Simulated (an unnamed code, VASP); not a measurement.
# Two plane-wave programs on BePtC3

```
Be Pt C
1.0
     3.60830    0.00000    0.00000
     0.00000    3.60830    0.00000
     0.00000    0.00000    3.60830
Be Pt C
1 1 3
Direct
  0.50000 0.50000 0.50000
  0.00000 0.00000 0.00000
  0.50000 0.50000 0.00000
  0.00000 0.50000 0.50000
  0.50000 0.00000 0.50000
```

Change from the starting cell: species swapped into the Rb3AuO type (Pm-3m, No. 221).

Alike in both runs: task relaxation of cell and atoms; functional PBE; k mesh 6 × 6 × 6; occupations gaussian, width 0.1 eV; no spin polarisation.

```csv
,VASP,unnamed code
version,VASP 6.6.1,unnamed code
potentials or method,"VASP PAW PBE potentials, release 64 (Be, Pt, C)","scalar-relativistic, plane waves, PAW"
plane-wave cutoff (eV),600,420
valence electrons in the cell,24,32
```

```tsv
	VASP	unnamed code	unnamed code less VASP
gap on the k mesh at the Fermi level, each at its own relaxed structure (eV)	none	none	-
relaxed volume (Å³/atom)	9.40	9.40	0.000
relaxed cell length with the largest relative difference (Å)	3.608	3.608	0.0000
```

A gap of «none» marks a metal or a gap that the smearing closes. The two sets of potentials don't hold the same shells in valence.

Caveats: the relaxation stopped at its first step, so nothing moved. Spin-orbit coupling is left out, which matters for the levels of Pt.

Run times:

- unnamed code: 3.3 s of wall time on 1 thread of an Intel Xeon Platinum 8259CL (Skylake/Cascade Lake), started by `dft run input.yaml --threads 1 --pin off --max-ram 2048MiB --backend cpu --events-out ev --progress --plain --runs-dir out`.

Each time is that of a single run on a shared host, so it is rough. The unnamed code's time covers its whole relaxation, of 2 steps. The unnamed code was a development build.
